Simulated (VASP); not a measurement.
Calculation: PBEsol GGA, VASP's PBE PAW potentials (set 64) (plane waves; VASP).

VASP ran on this input.

File POSCAR:
```
O2
4.044180
  1.0000000000   0.0000000000   0.0000000000
  0.0000000000   1.0000000000   0.0000000000
  0.0000000000   0.0000000000   2.1718296416
O
8
Cart
  0.5491420000   0.3549530000   1.1529852638
  0.1373370000   0.0554000000   1.6955017928
  0.4435110000   0.6354630000   0.0667989643
  0.8601440000   0.9532030000   0.6052715465
  0.0577670000   0.1337550000   0.4725119441
  0.6319150000   0.4400470000   2.1090985142
  0.9496310000   0.8647490000   1.5701416140
  0.3705540000   0.5624300000   1.0150089267
```

**KPOINTS**
```
Automatic mesh
0
Gamma
4 4 2
0 0 0
```

### INCAR
```
# general
SYSTEM=O2
PREC  =Accurate
ENCUT =400
LREAL =F
LASPH =T

# electronic loop
EDIFF =1E-6
NELM  =100
ALGO  =Normal

# smearing
ISMEAR=-1
SIGMA =0.02

# functional
GGA   =PS

# ions
ISIF  =2

# output
LWAVE =F
LCHARG=F
```

POTCAR, in this order: O (PBE.64 set). Program: vasp_std.

Output of the run:

**OSZICAR**
```
       N       E                     dE             d eps       ncg     rms          rms(c)
DAV:   1     0.327268551384E+03    0.32727E+03   -0.22192E+04  1168   0.121E+03
DAV:   2    -0.149743966191E+02   -0.34224E+03   -0.33775E+03  1536   0.322E+02
DAV:   3    -0.386692806306E+02   -0.23695E+02   -0.22962E+02  1215   0.940E+01
DAV:   4    -0.391633055161E+02   -0.49402E+00   -0.47581E+00  1456   0.128E+01
DAV:   5    -0.391730150320E+02   -0.97095E-02   -0.97015E-02  1399   0.183E+00    0.115E+01
DAV:   6    -0.499986403903E+02   -0.10826E+02   -0.16963E+01  1419   0.278E+01    0.260E+01
DAV:   7    -0.421715859934E+02    0.78271E+01   -0.35823E+00  1350   0.113E+01    0.230E+01
DAV:   8    -0.385799747208E+02    0.35916E+01   -0.67602E-01  1350   0.573E+00    0.144E+01
DAV:   9    -0.394259213353E+02   -0.84595E+00   -0.31982E+00  1368   0.622E+00    0.182E+01
DAV:  10    -0.469702416853E+02   -0.75443E+01   -0.56235E+00  1507   0.193E+01    0.238E+01
DAV:  11    -0.405294199658E+02    0.64408E+01   -0.14929E+00  1360   0.713E+00    0.177E+01
DAV:  12    -0.378900320723E+02    0.26394E+01   -0.10200E+00  1440   0.651E+00    0.581E+00
DAV:  13    -0.379262087761E+02   -0.36177E-01   -0.14412E-01  1330   0.205E+00    0.244E+00
DAV:  14    -0.379421905754E+02   -0.15982E-01   -0.14287E-02  1405   0.633E-01    0.211E+00
DAV:  15    -0.382383651370E+02   -0.29617E+00   -0.16077E-01  1350   0.199E+00    0.111E+01
DAV:  16    -0.379035485049E+02    0.33482E+00   -0.24365E-01  1564   0.187E+00    0.271E+00
DAV:  17    -0.379939317414E+02   -0.90383E-01   -0.11533E-01  1460   0.129E+00    0.552E+00
DAV:  18    -0.379332703074E+02    0.60661E-01   -0.73630E-02  1363   0.983E-01    0.134E+00
DAV:  19    -0.379409198677E+02   -0.76496E-02   -0.10927E-02  1358   0.429E-01    0.264E-01
DAV:  20    -0.379435352928E+02   -0.26154E-02   -0.45464E-04  1310   0.166E-01    0.231E-01
DAV:  21    -0.379440171354E+02   -0.48184E-03   -0.76624E-04  1369   0.988E-02    0.421E-01
DAV:  22    -0.379438067533E+02    0.21038E-03   -0.23964E-04  1360   0.739E-02    0.222E-01
DAV:  23    -0.379441985279E+02   -0.39177E-03   -0.74018E-04  1376   0.980E-02    0.453E-01
DAV:  24    -0.379440243038E+02    0.17422E-03   -0.81926E-05  1285   0.749E-02    0.393E-01
DAV:  25    -0.379437190931E+02    0.30521E-03   -0.44941E-04  1584   0.670E-02    0.788E-02
DAV:  26    -0.379439176683E+02   -0.19858E-03   -0.27615E-05  1280   0.486E-02    0.252E-02
DAV:  27    -0.379439172795E+02    0.38883E-06   -0.32112E-06   855   0.857E-03
   1 F= -.37943917E+02 E0= -.37926998E+02  d E =-.338385E-01
```

**OUTCAR**
```
------------------------ aborting loop because EDIFF is reached ----------------------------------------
  FORCE on cell =-STRESS in cart. coord.  units (eV):
  Direction    XX          YY          ZZ          XY          YZ          ZX
  --------------------------------------------------------------------------------------
  Total       -5.2566709     -5.4293112     -7.6617583      1.6877815      0.8836306     -0.1902768
  in kB      -58.6278795    -60.5533443    -85.4519235     18.8239001      9.8551701     -2.1221659
  external PRESSURE =     -68.2110491 kB  Pullay stress =       0.0000000 kB
  volume of cell :      143.65
      direct lattice vectors                 reciprocal lattice vectors
     4.044180000  0.000000000  0.000000000     0.247268915  0.000000000  0.000000000
     0.000000000  4.044180000  0.000000000     0.000000000  0.247268915  0.000000000
     0.000000000  0.000000000  8.783270000     0.000000000  0.000000000  0.113852813
 POSITION                                       TOTAL-FORCE (eV/Angst)
 -----------------------------------------------------------------------------------
      2.22083      1.43549      4.66288        -0.349280      0.257138     -0.312497
      0.55542      0.22405      6.85691         1.692330      1.636457      1.001405
      1.79364      2.56993      0.27015        -0.612228      0.733206      0.387277
      3.47858      3.85492      2.44783        -1.031243     -0.854212      0.611287
      0.23362      0.54093      1.91092         0.940771      0.956138     -0.607831
      2.55558      1.77963      8.52957         0.714792     -0.646572     -0.375362
      3.84048      3.49720      6.34994        -1.593522     -1.713462     -1.012803
      1.49859      2.27457      4.10488         0.238379     -0.368693      0.308525
 -----------------------------------------------------------------------------------
    total drift:                                0.000018      0.000284     -0.001581
  FREE ENERGIE OF THE ION-ELECTRON SYSTEM (eV)
  ---------------------------------------------------
  free  energy   TOTEN  =       -37.9439172795 eV

  energy  without entropy=      -37.9100787345  energy(sigma->0) =      -37.92699801
```
(Selected blocks of OUTCAR.)

At this cut-off the stress carries a Pulay error, which pulls relaxed volumes low.

The structure comes from a computed database's O2 entry; how it stands against other phases isn't given here. The run is not spin-polarised (VASP's default), though O2 molecules have a triplet ground state, so the energy, forces and stress are those of a non-magnetic state above the ground state. The cell was not relaxed at this level, atoms are displaced from their ideal sites. The k-mesh is coarse (spacing up to 0.39 per Å, 2π included), so the numbers may not be converged in it.
